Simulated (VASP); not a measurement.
All values below come from rev-vdW-DF2, VASP's PBE PAW potentials (set 64) (plane waves; VASP).

VASP input:

INCAR:
```
# general
SYSTEM   = FeO
PREC     = Accurate
ENCUT    = 520
LREAL    = .FALSE.
LASPH    = .TRUE.

# electronic loop
EDIFF    = 1E-6
NELM     = 100
ALGO     = Normal
LMAXMIX  = 4

# smearing
ISMEAR   = 1
SIGMA    = 0.1

# functional
GGA      = MK
LUSE_VDW = .TRUE.
AGGAC    = 0.0
PARAM1   = 0.1234568
PARAM2   = 0.7114
ZAB_VDW  = -1.8867

# spin
ISPIN    = 2
MAGMOM   = 3.3 -3.3 2*0.0

# ions
IBRION   = 2
NSW      = 60
ISIF     = 3
EDIFFG   = -0.02

# output
LWAVE    = .FALSE.
LCHARG   = .FALSE.
LORBIT   = 10
```

File KPOINTS:
```
Regular mesh
0
G
 11 11 11
0 0 0
```

File POSCAR:
```
FeO
1
    4.4886082142     2.4909008781     2.4909008781
    2.4909008781     4.4886082142     2.4909008781
    2.4909008781     2.4909008781     4.4886082142
Fe O
2 2
Direct
  0.0000000000   0.0000000000   0.0000000000
  0.5000000000   0.5000000000   0.5000000000
  0.2500000000   0.2500000000   0.2500000000
  0.7500000000   0.7500000000   0.7500000000
```

POTCAR, in this order: Fe O (PBE.64 set). Program: vasp_std.

Output

File OUTCAR:
```
 ion  position               nearest neighbor table
   1  0.000  0.000  0.000-   4 2.13   4 2.13   4 2.13   3 2.13   3 2.13   3 2.13
   2  0.500  0.500  0.500-   3 2.13   3 2.13   3 2.13   4 2.13   4 2.13   4 2.13
   3  0.250  0.250  0.250-   1 2.13   1 2.13   1 2.13   2 2.13   2 2.13   2 2.13
   4  0.750  0.750  0.750-   2 2.13   2 2.13   2 2.13   1 2.13   1 2.13   1 2.13
  LATTYP: Found a trigonal (rhomboedric) cell.
 ALAT       =     5.7058547186
 COS(alpha) =     0.8774192399
 Subroutine PRICEL returns following result:
  LATTYP: Found a trigonal (rhomboedric) cell.
 ALAT       =     3.1834905085
 COS(alpha) =     0.6062173202
 Subroutine GETGRP returns: Found 12 space group operations
The static configuration has the point symmetry D_3d.
The dynamic configuration has the point symmetry D_3d.
The overall configuration has the point symmetry D_3d.
 Subroutine INISYM returns: Found 12 space group operations
 Subroutine IBZKPT returns following result:
 Found    146 irreducible k-points:

 Following reciprocal coordinates:
            Coordinates               Weight
  0.000000  0.000000  0.000000      1.000000
  0.090909 -0.000000 -0.000000      6.000000
  0.181818 -0.000000 -0.000000      6.000000
  0.272727 -0.000000 -0.000000      6.000000
  0.363636 -0.000000 -0.000000      6.000000
  0.454545 -0.000000 -0.000000      6.000000
  0.090909  0.090909 -0.000000      6.000000
  0.181818  0.090909 -0.000000     12.000000
  0.272727  0.090909 -0.000000     12.000000
  0.363636  0.090909 -0.000000     12.000000
  0.454545  0.090909 -0.000000     12.000000
 -0.454545  0.090909  0.000000     12.000000
 -0.363636  0.090909  0.000000     12.000000
 -0.272727  0.090909  0.000000     12.000000
 -0.181818  0.090909  0.000000     12.000000
 -0.090909  0.090909  0.000000      6.000000
  0.181818  0.181818 -0.000000      6.000000
  0.272727  0.181818 -0.000000     12.000000
...
```

**OSZICAR**
```
       N       E                     dE             d eps       ncg     rms          rms(c)
DAV:   1     0.263342258355E+03    0.26334E+03   -0.14070E+04 10592   0.191E+03
DAV:   2     0.131441549161E+02   -0.25020E+03   -0.24155E+03 10558   0.407E+02
DAV:   3    -0.263012559577E+02   -0.39445E+02   -0.37539E+02 15476   0.167E+02
DAV:   4    -0.282284957878E+02   -0.19272E+01   -0.18508E+01 13920   0.362E+01
DAV:   5    -0.282739491703E+02   -0.45453E-01   -0.45330E-01 14550   0.518E+00    0.235E+01
DAV:   6    -0.245905653466E+02    0.36834E+01   -0.63407E+01 16180   0.111E+02    0.252E+01
DAV:   7    -0.232074403175E+02    0.13831E+01   -0.11132E+01 16360   0.724E+01    0.127E+01
DAV:   8    -0.232821726530E+02   -0.74732E-01   -0.13614E+00 11430   0.104E+01    0.757E+00
DAV:   9    -0.232424492203E+02    0.39723E-01   -0.39489E-01 17824   0.134E+01    0.196E+00
DAV:  10    -0.232303659834E+02    0.12083E-01   -0.11928E-01 14922   0.906E+00    0.322E-01
DAV:  11    -0.232313806017E+02   -0.10146E-02   -0.22091E-02 16236   0.154E+00    0.944E-02
DAV:  12    -0.232314256371E+02   -0.45035E-04   -0.51185E-04 15410   0.262E-01    0.694E-02
DAV:  13    -0.232314375307E+02   -0.11894E-04   -0.13219E-04 13498   0.269E-01    0.457E-02
DAV:  14    -0.232314246356E+02    0.12895E-04   -0.47017E-05 16374   0.166E-01    0.875E-03
DAV:  15    -0.232314254518E+02   -0.81628E-06   -0.49188E-06 10580   0.220E-02
   1 F= -.23231425E+02 E0= -.23230844E+02  d E =-.232314E+02  mag=     0.0000
       N       E                     dE             d eps       ncg     rms          rms(c)
DAV:   1    -0.232324692754E+02   -0.10446E-02   -0.56924E-02 10520   0.226E+00    0.230E-01
DAV:   2    -0.232320577824E+02    0.41149E-03   -0.14415E-03 14948   0.503E-01    0.122E-01
DAV:   3    -0.232319593328E+02    0.98450E-04   -0.56731E-04 15834   0.167E-01    0.714E-02
DAV:   4    -0.232319552137E+02    0.41191E-05   -0.17453E-05 13588   0.619E-02    0.179E-02
DAV:   5    -0.232319483065E+02    0.69072E-05   -0.18967E-05 11774   0.425E-02    0.961E-03
DAV:   6    -0.232319498978E+02   -0.15913E-05   -0.29915E-06  6358   0.169E-02    0.424E-03
DAV:   7    -0.232319490158E+02    0.88203E-06   -0.54519E-07  5304   0.151E-02
   2 F= -.23231949E+02 E0= -.23231375E+02  d E =-.523564E-03  mag=     0.0000
```

File OUTCAR:
```
------------------------ aborting loop because EDIFF is reached ----------------------------------------
  FORCE on cell =-STRESS in cart. coord.  units (eV):
  Direction    XX          YY          ZZ          XY          YZ          ZX
  --------------------------------------------------------------------------------------
  Total        0.0485284      0.0485284      0.0485284     -0.0560188     -0.0560188     -0.0560188
  in kB        2.0575760      2.0575760      2.0575760     -2.3751665     -2.3751665     -2.3751665
  external PRESSURE =       2.0575760 kB  Pullay stress =       0.0000000 kB
  volume of cell :       37.79
      direct lattice vectors                 reciprocal lattice vectors
     4.482548540  2.482645027  2.482645027     0.368630853 -0.131393269 -0.131393269
     2.482645027  4.482548540  2.482645027    -0.131393269  0.368630853 -0.131393269
     2.482645027  2.482645027  4.482548540    -0.131393269 -0.131393269  0.368630853
 POSITION                                       TOTAL-FORCE (eV/Angst)
 -----------------------------------------------------------------------------------
      2.48265      2.48265      4.48255         0.000000      0.000000     -0.000000
      4.72392      4.72392      4.72392        -0.000000     -0.000000     -0.000000
      2.36196      2.36196      2.36196         0.000000     -0.000000      0.000000
      7.08588      7.08588      7.08588        -0.000000      0.000000      0.000000
 -----------------------------------------------------------------------------------
    total drift:                                0.000000     -0.000000     -0.000000
  FREE ENERGIE OF THE ION-ELECTRON SYSTEM (eV)
  ---------------------------------------------------
  free  energy   TOTEN  =       -23.2319490158 eV

  energy  without entropy=      -23.2302272128  energy(sigma->0) =      -23.23137508

 total charge

# of ion       s       p       d       tot
------------------------------------------
    1        0.306   0.390   6.173   6.869
    2        0.306   0.390   6.173   6.869
    3        1.559   3.429   0.000   4.988
    4        1.559   3.429   0.000   4.988
--------------------------------------------------
tot          3.729   7.638  12.347  23.714

 magnetization (x)

# of ion       s       p       d       tot
------------------------------------------
    1       -0.002  -0.009   3.348   3.337
    2        0.002   0.009  -3.348  -3.337
    3        0.000   0.000   0.000   0.000
    4        0.000   0.000   0.000   0.000
--------------------------------------------------
tot          0.000   0.000   0.000   0.000

 reached required accuracy - stopping structural energy minimisation
```
(Selected blocks of OUTCAR.)

**CONTCAR**
```
FeO
   1.00000000000000
     4.4825485402923393    2.4826450269087079    2.4826450269087079
     2.4826450269087079    4.4825485402923393    2.4826450269087079
     2.4826450269087079    2.4826450269087079    4.4825485402923393
  Fe              O
     2     2
Direct
     0.0000000000000000    0.0000000000000000    1.0000000000000000
     0.5000000000000000    0.5000000000000000    0.5000000000000000
     0.2500000000000000    0.2500000000000000    0.2500000000000000
     0.7500000000000000    0.7500000000000000    0.7500000000000000
```

File OUTCAR:
```
 val. band max:        6.3170610818   @ k =  -0.2727   0.4545   0.1818

 cond. band min:       6.3302570211   @ k =  -0.3636   0.3636   0.0909


 Fermi energy:         6.3286273053

 spin component 1

 k-point     1 :       0.0000    0.0000    0.0000
  band No.  band energies     occupation
      1     -14.2297      1.00000
      2     -13.2627      1.00000
      3      -2.5508      1.00000
      4       1.0482      1.00000
      5       1.0482      1.00000
      6       2.0450      1.00000
      7       2.8943      1.00000
      8       3.3341      1.00000
      9       3.3341      1.00000
     10       3.3414      1.00000
     11       3.3414      1.00000
     12       4.4249      1.00000
     13       4.4249      1.00000
     14       5.8204      1.00000
     15       6.4252     -0.02123
     16       6.4253     -0.02126
     17       7.7251     -0.00000
     18       8.2207     -0.00000

 k-point     2 :       0.0909   -0.0000   -0.0000
  band No.  band energies     occupation
      1     -14.1339      1.00000
      2     -13.2279      1.00000
      3      -2.3839      1.00000
      4       0.8957      1.00000
      5       1.0743      1.00000
      6       1.7876      1.00000
      7       2.5167      1.00000
      8       2.8983      1.00000
      9       2.9939      1.00000
     10       3.4758      1.00000
     11       3.6430      1.00000
     12       4.5252      1.00000
     13       4.6766      1.00000
     14       5.8820      1.00000
     15       6.3978      0.04319
     16       6.5026     -0.01685
     17       7.9728     -0.00000
     18       8.2120     -0.00000

 k-point     3 :       0.1818   -0.0000   -0.0000
  band No.  band energies     occupation
      1     -13.8685      1.00000
      2     -13.1284      1.00000
      3      -1.9295      1.00000
      4       0.4811      1.00000
      5       0.9542      1.00000
      6       1.1257      1.00000
      7       1.6530      1.00000
...
```

The compound is FeO in the rock salt, AFM-II order structure. This run relaxes it. Symmetry was kept, so distortions that lower it aren't found. The start is the result of an earlier pass.
